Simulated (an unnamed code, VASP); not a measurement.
# Cross-check of BeInCl3 between VASP and the unnamed code, part 2 of 3

One calculation is typed for both programs; each brings its own data sets. How far apart do they land? The cell is generated by rule, not measured, and may not be a known phase. Of the first pair: The cell is taken from a series of runs on this material, whose earlier steps may have relaxed, scaled, displaced or heated it; both programs get it as it stands.

VASP 6.6.1 and the unnamed code.

So far: Starting point; the unnamed code: relaxation of cell and atoms, PBEsol, pair 1.

## (3) VASP: relaxation of cell and atoms, PBEsol, pair 1

Level of this step: PBEsol; plane waves and PAW (In_d, Be, Cl); invented cell (VASP).

The same cell, functional and mesh now go to VASP, with its own data sets.

Lines of VASP's logs that name or quote its potential files are left out.

The input, INCAR:

```
SYSTEM = BeInCl3
PREC = Accurate
ENCUT = 600
EDIFF = 1E-07
NELM = 120
ISMEAR = 0
SIGMA = 0.01
LREAL = .FALSE.
ALGO = Normal
GGA = PS
NBANDS = 24
LORBIT = 11
LWAVE = .FALSE.
LCHARG = .FALSE.
ISIF = 3
IBRION = 2
NSW = 80
EDIFFG = -0.005
LASPH = .TRUE.
GGA_COMPAT = .FALSE.
NELMIN = 4
EFERMI = MIDGAP
KPAR = 2
```

The input, POSCAR:

```
BeInCl3
1.0
    4.4280330000      0.0000000000      0.0000000000
    0.0000000000      4.4280330000      0.0000000000
    0.0000000000      0.0000000000      5.4321480000
In Be Cl
1 1 3
Direct
    0.0000000000      0.0000000000      0.9357143804
    0.5000000000      0.5000000000      0.4161760688
    0.5000000000      0.0000000000      0.5284276128
    0.5000000000      0.5000000000      0.0561153709
    0.0000000000      0.5000000000      0.5284276128
```

The input, KPOINTS:

```
Automatic mesh
0
Gamma
6 6 4
0 0 0
```

The projector-augmented-wave data sets are In_d, Be and Cl (PBE family, release 64).

Run with:

```bash
> mpirun -np 2 vasp_std
```

Numbers of over 12 decimals in the logs are rounded to 6 here.

Log:

```text
[banner, memory and clock lines left out]
running    2 mpi-ranks, on    1 nodes
 distrk:  each k-point on    1 cores,    2 groups
 distr:  one band on    1 cores,    1 groups

 POSCAR found type information on POSCAR InBeCl
 POSCAR found :  3 types and       5 ions
|                                                                             |
|               ----> ADVICE to this user running VASP <----                  |
|                                                                             |
|     You enforced a specific xc type in the INCAR file but a different       |
|     [... a line on the potential file left out ...]
|     I HOPE YOU KNOW WHAT YOU ARE DOING!                                     |
|                                                                             |

 LDA part: xc-table for (Slater+PW92), standard interpolation
 POSCAR, INCAR and KPOINTS ok, starting setup
 FFT: planning ... GRIDC
 FFT: planning ... GRID_SOFT
 FFT: planning ... GRID
 WAVECAR not read
 entering main loop
       N       E                     dE             d eps       ncg     rms          rms(c)
DAV:   1     0.335014392769E+03    0.33501E+03   -0.16647E+04  1440   0.172E+03
DAV:   2     0.314903991763E+02   -0.30352E+03   -0.29105E+03  1544   0.398E+02
DAV:   3    -0.160606913807E+02   -0.47551E+02   -0.46363E+02  1888   0.145E+02
DAV:   4    -0.181135465023E+02   -0.20529E+01   -0.20463E+01  1744   0.329E+01
DAV:   5    -0.181942363408E+02   -0.80690E-01   -0.80680E-01  2168   0.676E+00    0.730E+00
DAV:   6    -0.178707220475E+02    0.32351E+00   -0.58188E-01  1936   0.480E+00    0.433E+00
DAV:   7    -0.178392928633E+02    0.31429E-01   -0.26055E-01  2176   0.295E+00    0.158E+00
DAV:   8    -0.178387196450E+02    0.57322E-03   -0.27136E-02  1728   0.120E+00    0.399E-01
DAV:   9    -0.178389926907E+02   -0.27305E-03   -0.13573E-03  2128   0.296E-01    0.168E-01
DAV:  10    -0.178390289807E+02   -0.36290E-04   -0.25785E-04  1984   0.108E-01    0.624E-02
DAV:  11    -0.178390215912E+02    0.73895E-05   -0.64043E-05  1936   0.632E-02    0.286E-02
DAV:  12    -0.178390212877E+02    0.30354E-06   -0.12509E-05  1792   0.207E-02    0.168E-02
DAV:  13    -0.178390224398E+02   -0.11522E-05   -0.25973E-06  1744   0.112E-02    0.835E-03
DAV:  14    -0.178390223753E+02    0.64477E-07   -0.19346E-07  1520   0.302E-03
   1 F= -.17839022E+02 E0= -.17839022E+02  d E =-.178390E+02
 curvature:   0.00 expect dE= 0.000E+00 dE for cont linesearch  0.000E+00
 trial: gam= 0.00000 g(F)=  0.284E-04 g(S)=  0.325E-04 ort = 0.000E+00 (trialstep = 0.100E+01)
 search vector abs. value=  0.609E-04
 bond charge predicted
       N       E                     dE             d eps       ncg     rms          rms(c)
DAV:   1    -0.178392566145E+02   -0.23417E-03   -0.74524E-03  1864   0.819E-01    0.100E-01
DAV:   2    -0.178390781839E+02    0.17843E-03   -0.60283E-04  1824   0.237E-01    0.329E-02
DAV:   3    -0.178390504172E+02    0.27767E-04   -0.10848E-04  2032   0.942E-02    0.168E-02
DAV:   4    -0.178390474350E+02    0.29821E-05   -0.43908E-06  1784   0.156E-02    0.895E-03
DAV:   5    -0.178390455532E+02    0.18819E-05   -0.13141E-06  2000   0.136E-02    0.321E-03
DAV:   6    -0.178390450638E+02    0.48931E-06   -0.21230E-07  1272   0.396E-03    0.108E-03
DAV:   7    -0.178390449708E+02    0.92999E-07   -0.18212E-08   984   0.126E-03
   2 F= -.17839045E+02 E0= -.17839045E+02  d E =-.225955E-04
 trial-energy change:   -0.000023  1 .order   -0.000024   -0.000061    0.000014
 step:   0.8044(harm=  0.8182)  dis= 0.00064  next Energy=   -17.839046 (dE=-0.239E-04)
 bond charge predicted
       N       E                     dE             d eps       ncg     rms          rms(c)
DAV:   1    -0.178390542620E+02   -0.91981E-05   -0.28561E-04  1872   0.160E-01    0.197E-02
DAV:   2    -0.178390467484E+02    0.75135E-05   -0.23142E-05  1816   0.464E-02    0.646E-03
DAV:   3    -0.178390457898E+02    0.95860E-06   -0.41497E-06  2016   0.184E-02    0.328E-03
DAV:   4    -0.178390460410E+02   -0.25111E-06   -0.14265E-07  1176   0.307E-03    0.170E-03
DAV:   5    -0.178390463047E+02   -0.26376E-06   -0.54802E-08   912   0.229E-03    0.493E-04
DAV:   6    -0.178390463795E+02   -0.74738E-07   -0.17759E-08   848   0.135E-03
   3 F= -.17839046E+02 E0= -.17839046E+02  d E =-.240041E-04
 curvature:  -0.41 expect dE=-0.529E-06 dE for cont linesearch -0.415E-10
 trial: gam= 0.02006 g(F)=  0.115E-05 g(S)=  0.147E-06 ort = 0.788E-07 (trialstep = 0.961E+00)
 search vector abs. value=  0.133E-05
 reached required accuracy - stopping structural energy minimisation
```

From OUTCAR (step 3):

```text
ion  position               nearest neighbor table
   1  0.000  0.000  0.936-   3 3.13   5 3.13   5 3.13   3 3.13   4 3.20   4 3.20   4 3.20   4 3.20

  LATTYP: Found a simple tetragonal cell.
 ALAT       =     4.4280330000
 C/A-ratio  =     1.2267632152

 Subroutine GETGRP returns: Found  8 space group operations
 (whereof  8 operations were pure point group operations)

The static configuration has the point symmetry C_4v.

 Found     30 irreducible k-points:

   k-points           NKPTS =     30   k-points in BZ     NKDIM =     30   number of bands    NBANDS=     24

   dimension x,y,z NGX =    36 NGY =   36 NGZ =   48
   dimension x,y,z NGXF=    72 NGYF=   72 NGZF=   96

   ENCUT  =  600.0 eV  44.10 Ry    6.64 a.u.   8.84  8.84 10.85*2*pi/ulx,y,z

   NELECT =      36.0000    total number of electrons

 k-points in reciprocal lattice and weights: Automatic mesh
   0.00000000  0.00000000  0.00000000       0.007
   0.16666667  0.00000000  0.00000000       0.028
   0.33333333  0.00000000  0.00000000       0.028
   0.50000000  0.00000000  0.00000000       0.014
   0.16666667  0.16666667  0.00000000       0.028
   0.33333333  0.16666667  0.00000000       0.056
   0.50000000  0.16666667  0.00000000       0.028
   0.33333333  0.33333333  0.00000000       0.028
   0.50000000  0.33333333  0.00000000       0.028
[...]
0.50000000  0.33333333  0.50000000       0.028
   0.50000000  0.50000000  0.50000000       0.007

 average (electrostatic) potential at core
       1 -96.1469       2 -37.2408       3 -91.8713       4 -92.0590       5 -91.8713

 E-fermi :   4.4558

 k-point     1 :       0.0000    0.0000    0.0000
  band No.  band energies     occupation
    ...
     14       0.7586      2.00000
     15       1.1843      2.00000
     16       1.2696      2.00000
     17       1.7770      2.00000
     18       1.7770      2.00000
     19       5.3328      0.00000
     20       8.3405      0.00000
     21       8.5437      0.00000
     22       8.5437      0.00000
     23       9.7754      0.00000
    ...

 k-point     2 :       0.1667    0.0000    0.0000
  band No.  band energies     occupation
    ...
     14       0.7411      2.00000
     15       1.1212      2.00000
     16       1.3527      2.00000
     17       1.5243      2.00000
     18       2.0824      2.00000
     19       5.8640      0.00000
     20       7.8242      0.00000
     21       8.5389      0.00000
     22       8.6852      0.00000
     23       9.9162      0.00000
    ...

 k-point     3 :       0.3333    0.0000    0.0000
  band No.  band energies     occupation
    ...
     14       0.8031      2.00000
     15       0.9176      2.00000
     16       1.0209      2.00000
     17       1.1541      2.00000
     18       3.0065      2.00000
     19       6.8084      0.00000
     20       7.2752      0.00000
     21       8.2447      0.00000
     22       8.4232      0.00000
     23       9.9549      0.00000
    ...

  Total       -0.0013305     -0.0013305      0.0034146      0.0000000      0.0000000      0.0000000
  in kB       -0.0200003     -0.0200003      0.0513289      0.0000000      0.0000000      0.0000000
  external PRESSURE =       0.0037761 kB  Pullay stress =       0.0000000 kB

  energy-cutoff  :      600.00
  volume of cell :      106.58
      direct lattice vectors                 reciprocal lattice vectors
     4.428679614  0.000000000  0.000000000     0.225800936  0.000000000  0.000000000
     0.000000000  4.428679614 -0.000000000     0.000000000  0.225800936  0.000000000
     0.000000000  0.000000000  5.434320841     0.000000000  0.000000000  0.184015635

 POSITION                                       TOTAL-FORCE (eV/Angst)
 -----------------------------------------------------------------------------------
      0.00000      0.00000      5.08511        -0.000000     -0.000000      0.003001
      2.21434      2.21434      2.26228         0.000000     -0.000000     -0.000384
      2.21434      0.00000      2.87159         0.000000     -0.000000     -0.002315
      2.21434      2.21434      0.30428         0.000000      0.000000      0.002013
      0.00000      2.21434      2.87159         0.000000     -0.000000     -0.002315
 -----------------------------------------------------------------------------------
    total drift:                                0.000000     -0.000000      0.000148

  FREE ENERGIE OF THE ION-ELECTRON SYSTEM (eV)
  ---------------------------------------------------
  free  energy   TOTEN  =       -17.8390463795 eV

  energy  without entropy=      -17.8390463795  energy(sigma->0) =      -17.83904638

 reached required accuracy - stopping structural energy minimisation

 total charge
# of ion       s       p       d       tot
------------------------------------------
    1        1.208   0.146   9.854  11.209
    2        0.307   0.472   0.000   0.779
    3        1.588   3.515   0.000   5.103
    4        1.591   3.531   0.000   5.121
    5        1.588   3.515   0.000   5.103
--------------------------------------------------
tot          6.282  11.179   9.854  27.316

[... 3 further parts left out ...]
```

CONTCAR:

```
BeInCl3
   1.00000000000000
     4.4286796143872103    0.0000000000000000    0.0000000000000000
     0.0000000000000000    4.4286796143872103   -0.0000000000000000
     0.0000000000000000    0.0000000000000000    5.4343208405751353
  In              Be              Cl
     1     1     3
Direct
     0.0000000000000000    0.0000000000000000    0.9357401534034853
     0.5000000000000000    0.5000000000000000    0.4162944239411301
     0.5000000000000000    0.0000000000000000    0.5284172125356404
     0.5000000000000000    0.5000000000000000    0.0559920432841083
     0.0000000000000000    0.5000000000000000    0.5284172125356404
```

## (4) Comparison

Known differences besides the potentials themselves: fixed occupations in the unnamed code, narrow Gaussian smearing in VASP; the cutoff is 420 eV in the unnamed code and 600 eV in VASP; the unnamed code makes its cores anew for this functional, VASP keeps those of its PBE data sets; the unnamed code adds a Pulay correction to the stress that steers its cell, VASP none. Total energies have different zeros and are not compared.

Both answers:

```
                                         quantity  unnamed   VASP  difference
                                      volume (Å³)  106.51  106.58     -0.07 %
edge a after relaxation, in the typed setting (Å)   4.428   4.429     -0.02 %
edge c after relaxation, in the typed setting (Å)   5.432   5.434     -0.04 %
```

## (5) the unnamed code: relaxation of cell and atoms, PBEsol, pair 2

The relaxed volume is the usual yardstick between codes: in a stiff, nearly cubic crystal its relative difference is about their pressure difference at one cell divided by the bulk modulus. Its start cell is another than that of the pair before, and may be another structure of the material.

The cell is taken from a series of runs on this material, whose earlier steps may have relaxed, scaled, displaced or heated it; both programs get it as it stands.

The input, input.yaml:

```yaml
crystal:
  lattice:
    - [3.420587943, 0.0, 0.0]
    - [0.0, 4.2328921322, 3.959789883]
    - [0.0, -4.2328921322, 3.959789883]
  atoms:
    - { symbol: In, position: [0.0, 0.9978223531, 0.9978223531] }
    - { symbol: Be, position: [0.5, 0.6023493928, 0.6023493928] }
    - { symbol: Cl, position: [0.5, 0.5577859097, 0.9397195685] }
    - { symbol: Cl, position: [0.5, 0.9397195685, 0.5577859097] }
    - { symbol: Cl, position: [0.0, 0.4531462288, 0.4531462288] }
kpoints:
  mp_grid: { grid: [8, 4, 4] }
hamiltonian:
  xc: pbesol
  pseudopotentials: { kind: paw, paw: { folder: soft_1 }, xc_functional: pbe }
scf:
  occupations: { method: fixed }
output:
  forces: true
  stress: true
  eigenvalues: true
relax:
  adjacent_minimum: "off"
  f_tol: 0.001
  max_steps: 60
  cell: { stress_tol: 0.01 }
```

Run with:

```bash
> dft run input.yaml --threads 8 --pin off --max-ram 16384MiB --backend cpu --events-out ev --progress --plain --runs-dir out
```

Log:

```text
[...]
Crystal: 5 atoms, lattice volume = 114.667 Å³
Basis set: ecut = 420 eV, 2229 PW (Γ), exchange–correlation on 48×80×80 points (8 copies of the dense FFT grid, shifted against one another)
Bands: 23, of which v1, the nominal top of the filled ones, is band 18 counted from 1 (17 counted from 0)
Symmetry: 4 space group operations
[...]
k-points: 35 of 128 (time reversal used)
[...]
cell:  # Å, volume = 114.6674 Å³
    - [3.420587943, 0.0, 0.0]
    - [0.0, 4.2328921322, 3.959789883]
    - [0.0, -4.2328921322, 3.959789883]
  atoms:
    - { symbol: In, position: [0.0, 0.9978223531, 0.9978223531] }
    - { symbol: Be, position: [0.5, 0.6023493928, 0.6023493928] }
    - { symbol: Cl, position: [0.5, 0.5577859097, 0.939720] }
    - { symbol: Cl, position: [0.5, 0.939720, 0.5577859097] }
    - { symbol: Cl, position: [0.0, 0.4531462288, 0.4531462288] }
[key lines of the parts left out:]
SCF converged after 9 iterations
Free energy (F): -8803.911025 eV
Fermi energy:    3.884158 eV
P = ⅓ Tr σ = 0.0026 GPa (0.026 kbar)
```

The job ended after 1.8 s (8 threads of Intel Xeon Platinum 8581C at 2.30GHz (Emerald Rapids), shared host; peak memory 0.55 GiB).

## (6) VASP: relaxation of cell and atoms, PBEsol, pair 2

The same cell, functional and mesh now go to VASP, with its own data sets.

INCAR is that of step 3.

The input, POSCAR:

```
BeInCl3
1.0
    3.4205880000      0.0000000000      0.0000000000
    0.0000000000      4.2328920000      3.9597900000
    0.0000000000     -4.2328920000      3.9597900000
In Be Cl
1 1 3
Direct
    0.0000000000      0.9978223593      0.9978223593
    0.5000000000      0.6023493670      0.6023493670
    0.5000000000      0.5577858738      0.9397195494
    0.5000000000      0.9397195494      0.5577858738
    0.0000000000      0.4531462527      0.4531462527
```

The input, KPOINTS:

```
Automatic mesh
0
Gamma
8 4 4
0 0 0
```

Run with:

```bash
> mpirun -np 2 vasp_std
```

Log:

```text
[banner, memory and clock lines left out]
running    2 mpi-ranks, on    1 nodes
[...]
[... a notice as in an earlier step ...]

 LDA part: xc-table for (Slater+PW92), standard interpolation
 POSCAR, INCAR and KPOINTS ok, starting setup
[...]
entering main loop
       N       E                     dE             d eps       ncg     rms          rms(c)
DAV:   1     0.343917436806E+03    0.34392E+03   -0.17328E+04  1680   0.165E+03
DAV:   2     0.308477332614E+02   -0.31307E+03   -0.29942E+03  1816   0.395E+02
DAV:   3    -0.169101995414E+02   -0.47758E+02   -0.46295E+02  2160   0.146E+02
DAV:   4    -0.190541024699E+02   -0.21439E+01   -0.21347E+01  2152   0.345E+01
[...]
DAV:  13    -0.186357601266E+02   -0.80235E-06   -0.10746E-05  2408   0.248E-02    0.101E-02
DAV:  14    -0.186357601016E+02    0.25011E-07   -0.36186E-06  2608   0.139E-02    0.288E-03
DAV:  15    -0.186357601892E+02   -0.87582E-07   -0.40505E-07  2152   0.475E-03
   1 F= -.18635760E+02 E0= -.18635760E+02  d E =-.186358E+02
[...]
N       E                     dE             d eps       ncg     rms          rms(c)
DAV:   1    -0.186359586310E+02   -0.19853E-03   -0.65514E-03  2176   0.793E-01    0.955E-02
DAV:   2    -0.186358059390E+02    0.15269E-03   -0.52254E-04  2192   0.233E-01    0.309E-02
DAV:   3    -0.186357831455E+02    0.22793E-04   -0.81461E-05  2400   0.868E-02    0.153E-02
DAV:   4    -0.186357801736E+02    0.29719E-05   -0.32377E-06  2480   0.163E-02    0.753E-03
DAV:   5    -0.186357783955E+02    0.17781E-05   -0.92464E-07  2352   0.119E-02    0.258E-03
DAV:   6    -0.186357780438E+02    0.35170E-06   -0.10859E-07  1464   0.285E-03    0.945E-04
DAV:   7    -0.186357779560E+02    0.87809E-07   -0.23011E-08  1272   0.144E-03
   2 F= -.18635778E+02 E0= -.18635778E+02  d E =-.177668E-04
 trial-energy change:   -0.000018  1 .order   -0.000018   -0.000048    0.000011
 step:   0.7994(harm=  0.8080)  dis= 0.00048  next Energy=   -18.635779 (dE=-0.189E-04)
 reached required accuracy - stopping structural energy minimisation
```

Parts of OUTCAR (step 6):

```text
  Total       -0.0052134     -0.0108612     -0.0110290      0.0000000      0.0000000      0.0000000
  in kB       -0.0727851     -0.1516349     -0.1539770      0.0000000      0.0000000      0.0000000
  external PRESSURE =      -0.1261324 kB  Pullay stress =       0.0000000 kB

 POSITION                                       TOTAL-FORCE (eV/Angst)
 -----------------------------------------------------------------------------------
      0.00000      0.00000      7.90452         0.000000      0.000000     -0.000930
      1.71055      0.00000      4.77148         0.000000      0.000000      0.004592
      1.71055     -1.61792      5.93165         0.000000      0.002013     -0.001363
      1.71055      1.61792      5.93165         0.000000     -0.002013     -0.001363
      0.00000      0.00000      3.58924         0.000000      0.000000     -0.000936
 -----------------------------------------------------------------------------------
    total drift:                               -0.000000     -0.000001     -0.000486

  FREE ENERGIE OF THE ION-ELECTRON SYSTEM (eV)
  ---------------------------------------------------
  free  energy   TOTEN  =       -18.6357779560 eV

  energy  without entropy=      -18.6357779560  energy(sigma->0) =      -18.63577796

[... 1 part as in an earlier step ...]

[... 3 further parts left out ...]
[key lines of the parts left out:]
E-fermi :   3.0986
```

## (7) Side by side

Both answers:

```
                                         quantity  unnamed   VASP  difference
                                      volume (Å³)  114.67  114.76     -0.08 %
edge a after relaxation, in the typed setting (Å)   3.421   3.421     -0.01 %
edge b after relaxation, in the typed setting (Å)   5.796   5.798     -0.03 %
```

[end of part 2 of 3]

[Lines on the potential files, build, host, timing and source positions are cut from VASP's logs without a mark.]

[Logs are printed without paths, hosts, clocks, repeated set-up lines and the standing remarks that a program may print on its own settings, such as how far it seeks lower states.]

[Hosts, paths, dates, database ids (printed as entryN), source tags and the programs' standing remarks are cut or masked in the printed files.]

[VASP runs that did not converge can be left out without a line of their own.]
